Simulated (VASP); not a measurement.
# A VASP study of Ruthenium (PBE + D3(BJ)): structure first, properties next, part 3 of 4

Aim: relax Ruthenium with PBE + D3(BJ), compute its properties on that cell and hold them against experiment. The start is a cell from a database of measured crystal structures.

VASP 6.6.1; PBE with D3(BJ); plane waves and PAW (Ru_pv).

So far. Step 4 (Density, ELF and potential (PBE + D3(BJ))): In this run the pressure is 0.03 GPa, small enough to go on. Step 5 (Band structure (PBE + D3(BJ))): There is no gap at this level. The relaxed cell has a = 2.694, c = 4.266 Å (conventional setting).

**6. Density of states (PBE + D3(BJ))**

A density of states needs more k-points than a total energy; ISMEAR = -5 takes tetrahedra, and LORBIT projects the states on the PAW spheres. The mesh is finer than in the run before.

INCAR

```
SYSTEM = Ru
PREC = Accurate
ENCUT = 400
EDIFF = 1E-06
NELM = 100
ISMEAR = -5
SIGMA = 0.2
LREAL = .FALSE.
ALGO = Normal
GGA = PE
IVDW = 12
NBANDS = 26
LASPH = .TRUE.
LORBIT = 11
LWAVE = .FALSE.
LCHARG = .FALSE.
KPAR = 2
NEDOS = 2001
```

POSCAR

```
Ru
1.0
    2.6936568683      0.0000000000      0.0000000000
   -1.3468284342      2.3327752771      0.0000000000
    0.0000000000      0.0000000000      4.2656651214
Ru
2
Direct
    0.3333333333      0.6666666667      0.2500000000
    0.6666666667      0.3333333333      0.7500000000
```

KPOINTS

```
Automatic mesh
0
Gamma
17 17 9
0 0 0
```

PAW data sets: Ru_pv (PBE family, release 64).

Launch:

```console
$ mpirun -np 2 vasp_std
```

Log:

```text
[... set-up lines as in an earlier step ...]
 entering main loop
       N       E                     dE             d eps       ncg     rms          rms(c)
DAV:   1     0.254221703551E+03    0.25422E+03   -0.14470E+04  8668   0.996E+02
DAV:   2    -0.137819744294E+02   -0.26800E+03   -0.25740E+03  9102   0.342E+02
DAV:   3    -0.197464154680E+02   -0.59644E+01   -0.59183E+01 11344   0.566E+01
DAV:   4    -0.197757572888E+02   -0.29342E-01   -0.29294E-01  9330   0.416E+00
DAV:   5    -0.197759152485E+02   -0.15796E-03   -0.15795E-03  8996   0.298E-01    0.183E+01
DAV:   6    -0.185425110583E+02    0.12334E+01   -0.19545E+00  8900   0.131E+01    0.496E+00
DAV:   7    -0.184528550794E+02    0.89656E-01   -0.15610E-01  9658   0.352E+00    0.114E+00
DAV:   8    -0.184444002229E+02    0.84549E-02   -0.66362E-03  8808   0.729E-01    0.175E-01
DAV:   9    -0.184443943796E+02    0.58433E-05   -0.32227E-04  9462   0.163E-01    0.365E-02
DAV:  10    -0.184443997709E+02   -0.53912E-05   -0.76642E-06  9026   0.232E-02    0.388E-03
DAV:  11    -0.184444013471E+02   -0.15763E-05   -0.18765E-07  5020   0.387E-03    0.678E-04
DAV:  12    -0.184444010082E+02    0.33892E-06   -0.22686E-08  4482   0.117E-03
   1 F= -.19709537E+02 E0= -.19709537E+02  d E =0.000000E+00
 -----------------------------------------------------------------------------
|                                                                             |
|           W    W    AA    RRRRR   N    N  II  N    N   GGGG   !!!           |
|           W    W   A  A   R    R  NN   N  II  NN   N  G    G  !!!           |
|           W    W  A    A  R    R  N N  N  II  N N  N  G       !!!           |
|           W WW W  AAAAAA  RRRRR   N  N N  II  N  N N  G  GGG   !            |
|           WW  WW  A    A  R   R   N   NN  II  N   NN  G    G                |
|           W    W  A    A  R    R  N    N  II  N    N   GGGG   !!!           |
|                                                                             |
|     Tetrahedron method does not include variations of the Fermi             |
|     occupations, so forces and stress will be inaccurate. We suggest        |
|     using a different smearing scheme ISMEAR = 1 or 2 for metals in         |
|     relaxations.                                                            |
|                                                                             |
 -----------------------------------------------------------------------------
```

Wall time 32 s (2 MPI ranks of Intel Xeon Platinum 8488C (Sapphire Rapids), shared host); peak memory 0.37 GiB.

OUTCAR, selected parts (step 6):

```text
   k-points           NKPTS =    165   k-points in BZ     NKDIM =    165   number of bands    NBANDS=     26

   NELECT =      28.0000    total number of electrons

 E-fermi :  13.0782

 k-point     1 :       0.0000    0.0000    0.0000
  band No.  band energies     occupation
    ...
     11      10.6014      2.00000
     12      11.1190      2.00000
     13      11.1190      2.00000
     14      11.6646      2.00000
     15      11.6646      2.00000
     16      14.2794     -0.45731
     17      14.2794      0.00000
     18      14.3810      0.00000
     19      23.4369      0.00000
     20      23.4753      0.00000
    ...

 Edisp (eV)   -1.26514

  Total       0.08584     0.08584    -0.16279    -0.00000     0.00000    -0.00000
  in kB       5.13115     5.13115    -9.73058    -0.00000     0.00000    -0.00000
  external pressure =        0.18 kB  Pullay stress =        0.00 kB

  FREE ENERGIE OF THE ION-ELECTRON SYSTEM (eV)
  ---------------------------------------------------
  free  energy   TOTEN  =       -19.7095369841 eV

  energy  without entropy=      -19.7095369841  energy(sigma->0) =      -19.70953698

[... 8 parts as in an earlier step ...]

[... 9 further parts left out ...]
```

With tetrahedra the forces and stress of a metal are not exact derivatives of the energy.

Numbers from this step:

* SCF cycles: 12
* irreducible k-points: 165
* free energy (TOTEN): -19.71 eV
* Fermi energy: 13.08 eV
* pressure: 0.01772 GPa
* DOS at the Fermi level: 1.646 states/eV/cell

The density of states has structure finer than the step of the table below, so its rows give means over 0.5 eV, whole bins alone (the curve runs from -12.0 to 7.95 eV). Peaks (eV: height): total -2.85: 4.18, -2.27: 4.11, 1.34: 3.93, 1.63: 4.26; Ru d -2.85: 3.39, -2.27: 3.41, 1.34: 3.70, 1.63: 4.02; Ru p -4.47: 0.178, -3.74: 0.180, -2.93: 0.207, -1.53: 0.216; Ru s -5.94: 0.438, -4.54: 0.165, -2.34: 0.0786, 7.29: 0.0651.

States under -12.0 eV and over 8.0 eV are left out. Table of density of states by energy, zero at the Fermi level; means over each step; values in states/eV/cell:

```tsv
energy (eV)	total	Ru d	Ru p	Ru s
-8.5	0	0	0	0
-8.0	0.0214	0	2.4e-4	0.0130
-7.5	0.0908	6.4e-4	0.00237	0.0529
-7.0	0.150	0.00422	0.00665	0.0818
-6.5	0.366	0.117	0.0141	0.125
-6.0	2.14	1.27	0.0545	0.335
-5.5	3.17	2.09	0.0984	0.335
-5.0	2.20	1.51	0.0914	0.183
-4.5	2.64	1.92	0.131	0.123
-4.0	2.58	1.93	0.140	0.0671
-3.5	1.96	1.47	0.110	0.0541
-3.0	3.05	2.45	0.140	0.0505
-2.5	2.96	2.42	0.129	0.0508
-2.0	2.99	2.41	0.159	0.0526
-1.5	3.04	2.42	0.189	0.0463
-1.0	1.98	1.61	0.116	0.0244
-0.5	1.78	1.47	0.0954	0.0195
0.0	1.66	1.45	0.0617	0.0133
0.5	1.70	1.54	0.0409	0.0119
1.0	2.65	2.47	0.0401	0.0179
1.5	3.77	3.56	0.0452	0.0266
2.0	1.30	1.15	0.0485	0.0321
2.5	0.500	0.337	0.0630	0.0330
3.0	0.511	0.314	0.0814	0.0360
3.5	0.505	0.288	0.0932	0.0387
4.0	0.505	0.266	0.107	0.0385
4.5	0.466	0.229	0.110	0.0368
5.0	0.439	0.201	0.114	0.0345
5.5	0.425	0.183	0.118	0.0333
6.0	0.417	0.170	0.124	0.0322
6.5	0.436	0.169	0.136	0.0357
7.0	0.432	0.159	0.136	0.0413
7.5	0.451	0.152	0.144	0.0502
```

The finer mesh and the other smearing move the Fermi level by +0.08 eV from the 11×11×6 run, one measure of the sampling error in the zero of the bands above. Of the states within 0.3 eV of the Fermi level, the largest shares in the PAW spheres are Ru d 87 %. The rest lies in smaller channels or between the spheres.

**7. Vibrations at Γ (PBE + D3(BJ))**

Zone-centre modes test whether the atoms sit at a minimum within this cell. IBRION = 6 takes the force constants from differences of forces between displaced cells, so the forces must be tight.

INCAR

```
SYSTEM = Ru
PREC = Accurate
ENCUT = 400
EDIFF = 1E-08
NELM = 100
ISMEAR = 1
SIGMA = 0.2
LREAL = .FALSE.
ALGO = Normal
GGA = PE
IVDW = 12
NBANDS = 20
LASPH = .TRUE.
LORBIT = 11
LWAVE = .FALSE.
LCHARG = .FALSE.
KPAR = 2
IBRION = 6
NFREE = 2
POTIM = 0.015
ISIF = 2
NSW = 1
```

POSCAR is that of step 6.

KPOINTS

```
Automatic mesh
0
Gamma
16 16 9
0 0 0
```

Launch:

```console
$ mpirun -np 2 vasp_std
```

Log:

```text
[... set-up lines as in an earlier step ...]
 entering main loop
       N       E                     dE             d eps       ncg     rms          rms(c)
DAV:   1     0.247894048070E+03    0.24789E+03   -0.15451E+04  6036   0.129E+03
DAV:   2    -0.146988696646E+02   -0.26259E+03   -0.25494E+03  6208   0.415E+02
DAV:   3    -0.197430936533E+02   -0.50442E+01   -0.50096E+01  6832   0.644E+01
DAV:   4    -0.197835967684E+02   -0.40503E-01   -0.40452E-01  7804   0.551E+00
DAV:   5    -0.197842189824E+02   -0.62221E-03   -0.62062E-03  6684   0.563E-01    0.183E+01
DAV:   6    -0.185400295604E+02    0.12442E+01   -0.28599E+00  6868   0.170E+01    0.507E+00
DAV:   7    -0.184551116577E+02    0.84918E-01   -0.43236E-01  6940   0.522E+00    0.112E+00
DAV:   8    -0.184490205561E+02    0.60911E-02   -0.26104E-02  6684   0.107E+00    0.351E-01
DAV:   9    -0.184483108746E+02    0.70968E-03   -0.22916E-03  6756   0.525E-01    0.387E-02
DAV:  10    -0.184482996498E+02    0.11225E-04   -0.18889E-04  6748   0.138E-01    0.343E-02
DAV:  11    -0.184482955886E+02    0.40611E-05   -0.15226E-05  6900   0.372E-02    0.140E-03
DAV:  12    -0.184482953739E+02    0.21469E-06   -0.14416E-07  7012   0.349E-03    0.916E-04
DAV:  13    -0.184482953464E+02    0.27530E-07   -0.67526E-09  4492   0.846E-04    0.325E-04
DAV:  14    -0.184482953554E+02   -0.89717E-08   -0.40348E-10  4236   0.215E-04
   1 F= -.19713431E+02 E0= -.19714517E+02  d E =0.325776E-02
 Found     2 degrees of freedom:
 Finite differences POTIM= 0.01500 DOF=   2
 bond charge predicted
       N       E                     dE             d eps       ncg     rms          rms(c)
DAV:   1    -0.184421488979E+02    0.61464E-02   -0.10911E+00 31908   0.212E+01    0.115E-01
DAV:   2    -0.184474453557E+02   -0.52965E-02   -0.57884E-02 26036   0.224E+00    0.430E-02
DAV:   3    -0.184474052792E+02    0.40077E-04   -0.22156E-04 30532   0.162E-01    0.238E-02
DAV:   4    -0.184473834271E+02    0.21852E-04   -0.47914E-05 28544   0.112E-01    0.522E-03
DAV:   5    -0.184473830199E+02    0.40713E-06   -0.45284E-06 29820   0.261E-02    0.832E-04
DAV:   6    -0.184473830220E+02   -0.20359E-08   -0.86914E-08 30248   0.319E-03
   2 F= -.19712519E+02 E0= -.19713574E+02  d E =0.316622E-02
[...]
3 F= -.19712519E+02 E0= -.19713574E+02  d E =0.316624E-02
[...]
4 F= -.19711944E+02 E0= -.19713031E+02  d E =0.325983E-02
 Finite differences progress:
  Degree of freedom:   2/  2
  Displacement:        1/  2
  Total:               3/  4
 bond charge predicted
       N       E                     dE             d eps       ncg     rms          rms(c)
DAV:   1    -0.184272173421E+02    0.19594E-01   -0.37939E+00 11472   0.381E+01    0.196E-01
DAV:   2    -0.184473313143E+02   -0.20114E-01   -0.21164E-01  9360   0.423E+00    0.111E-01
DAV:   3    -0.184469799411E+02    0.35137E-03   -0.11686E-03 10944   0.300E-01    0.626E-02
DAV:   4    -0.184468285419E+02    0.15140E-03   -0.44407E-04 10268   0.242E-01    0.163E-02
DAV:   5    -0.184468118641E+02    0.16678E-04   -0.78093E-05 10560   0.905E-02    0.718E-03
DAV:   6    -0.184468109184E+02    0.94567E-06   -0.40833E-06 10520   0.286E-02    0.761E-04
DAV:   7    -0.184468109244E+02   -0.59968E-08   -0.15357E-07 10860   0.425E-03    0.349E-04
DAV:   8    -0.184468109275E+02   -0.30536E-08   -0.13007E-08  7040   0.844E-04
   5 F= -.19711944E+02 E0= -.19713031E+02  d E =0.325983E-02
 Finite differences progress:
  Degree of freedom:   2/  2
  Displacement:        2/  2
  Total:               4/  4
```

Elapsed: 2.8 min, on 2 MPI ranks; peak memory 0.82 GiB.

From OUTCAR (step 7):

```text
   k-points           NKPTS =    150   k-points in BZ     NKDIM =    150   number of bands    NBANDS=     20

   NELECT =      28.0000    total number of electrons

 Edisp (eV)   -1.26513

 E-fermi :  13.1012

 k-point     1 :       0.0000    0.0000    0.0000
  band No.  band energies     occupation
    ...
     11      10.6035      2.00000
     12      11.1185      2.00000
     13      11.1185      2.00000
     14      11.6713      2.00000
     15      11.6713      2.00000
     16      14.2839     -0.00000
     17      14.2839     -0.00000
     18      14.3827     -0.00000
     19      23.4435      0.00000
     20      23.4866      0.00000

 Edisp (eV)   -1.26513

  Total       0.11445     0.11445    -0.26478    -0.00000     0.00000     0.00000
  in kB       6.84117     6.84117   -15.82664    -0.00000     0.00000     0.00000
  external pressure =       -0.71 kB  Pullay stress =        0.00 kB

 POSITION                                       TOTAL-FORCE (eV/Angst)
 -----------------------------------------------------------------------------------
     -0.00000      1.55518      1.05142         0.000000      0.000000      0.198064
      1.34683      0.77759      3.19925        -0.000000     -0.000000     -0.198064
 -----------------------------------------------------------------------------------
    total drift:                               -0.000000     -0.000000     -0.000230

  FREE ENERGIE OF THE ION-ELECTRON SYSTEM (eV)
  ---------------------------------------------------
  free  energy   TOTEN  =       -19.7119440225 eV

  energy  without entropy=      -19.7152038531  energy(sigma->0) =      -19.71303063

 Eigenvectors and eigenvalues of the dynamical matrix
 ----------------------------------------------------

   1 f  =    7.991393 THz    50.211402 2PiTHz  266.564174 cm-1    33.049731 meV
             X         Y         Z           dx          dy          dz
     -0.000000  1.555184  1.066416    -0.000000    0.000000   -0.707107
      1.346828  0.777592  3.199249     0.000000    0.000000    0.707107

   2 f  =    6.260174 THz    39.333836 2PiTHz  208.816942 cm-1    25.889990 meV
             X         Y         Z           dx          dy          dz
     -0.000000  1.555184  1.066416    -0.207507    0.675974    0.000000
      1.346828  0.777592  3.199249     0.207507   -0.675974    0.000000

   3 f  =    6.260174 THz    39.333836 2PiTHz  208.816942 cm-1    25.889990 meV
             X         Y         Z           dx          dy          dz
     -0.000000  1.555184  1.066416     0.675974    0.207507   -0.000000
      1.346828  0.777592  3.199249    -0.675974   -0.207507    0.000000

   4 f  =    0.000000 THz     0.000000 2PiTHz    0.000000 cm-1     0.000000 meV
             X         Y         Z           dx          dy          dz
     -0.000000  1.555184  1.066416     0.000000    0.000000    0.707107
      1.346828  0.777592  3.199249    -0.000000    0.000000    0.707107

   5 f/i=    0.000000 THz     0.000000 2PiTHz    0.000001 cm-1     0.000000 meV
             X         Y         Z           dx          dy          dz
     -0.000000  1.555184  1.066416     0.695438   -0.127930    0.000000
      1.346828  0.777592  3.199249     0.695438   -0.127930    0.000000

   6 f/i=    0.000000 THz     0.000000 2PiTHz    0.000001 cm-1     0.000000 meV
             X         Y         Z           dx          dy          dz
     -0.000000  1.555184  1.066416     0.127930    0.695438    0.000000
      1.346828  0.777592  3.199249     0.127930    0.695438    0.000000

 ELASTIC MODULI CONTR FROM IONIC RELAXATION (kBar)
 Direction    XX          YY          ZZ          XY          YZ          ZX
 --------------------------------------------------------------------------------
 XX         -52.2365     52.2365      0.0000      0.0000     -0.0000     -0.0000
 YY          52.2365    -52.2365     -0.0000      0.0000      0.0000      0.0000
 ZZ           0.0000     -0.0000     -0.0000     -0.0000     -0.0000     -0.0000
 XY           0.0000      0.0000     -0.0000    -52.2365     -0.0000     -0.0000
 YZ          -0.0000      0.0000     -0.0000     -0.0000     -0.0000     -0.0000
 ZX          -0.0000      0.0000     -0.0000     -0.0000     -0.0000     -0.0000
 --------------------------------------------------------------------------------

[... 7 parts as in an earlier step ...]

[... 9 further parts left out ...]
```

The last energy, forces, stress and levels in OUTCAR belong to the last displaced cell, not to the cell of POSCAR.

Numbers from this step:

- bands: 20
- irreducible k-points: 150
- pressure of the cell: -0.1136 GPa
- largest force of the cell: 0 eV/Å

Modes at Γ:

```tsv
mode	frequency (cm⁻¹)	symmetry
1	0.0	acoustic
2	0.0	acoustic
3	0.0	acoustic
4	208.8	E2g
5	208.8	E2g
6	266.6	Bg
```

Displacements in mode 5 (208.8 cm⁻¹), the largest set to 1:
```
Ru1 -0.31  1.00  0.00
Ru2  0.31 -1.00  0.00
```

Displacements in mode 6 (266.6 cm⁻¹), the largest set to 1:
```
Ru1  0.00  0.00 -1.00
Ru2  0.00  0.00  1.00
```

The three acoustic modes come out at zero, and all others are real. By the characters of their eigenvectors the optical modes sort into (cm⁻¹) Raman active: E2g 209; silent: Bg 267. B labels carry no number here, since it depends on the setting of the axes. With a centre of inversion no mode is active in both.

(Part 3 of 4 ends here.)

[Lines on the potential files, build, host, timing and source positions are cut from VASP's logs without a mark.]

[Logs are printed without paths, hosts, clocks, repeated set-up lines and the standing remarks that a program may print on its own settings, such as how far it seeks lower states.]

[Hosts, paths, dates, database ids (printed as entryN), source tags and the programs' standing remarks are cut or masked in the printed files.]

[A measured line is paired with the nearest computed mode of its activity, which favours agreement.]

[In band tables of VASP the shares of atoms and orbitals are scaled to a sum of 1 inside the atoms' spheres.]
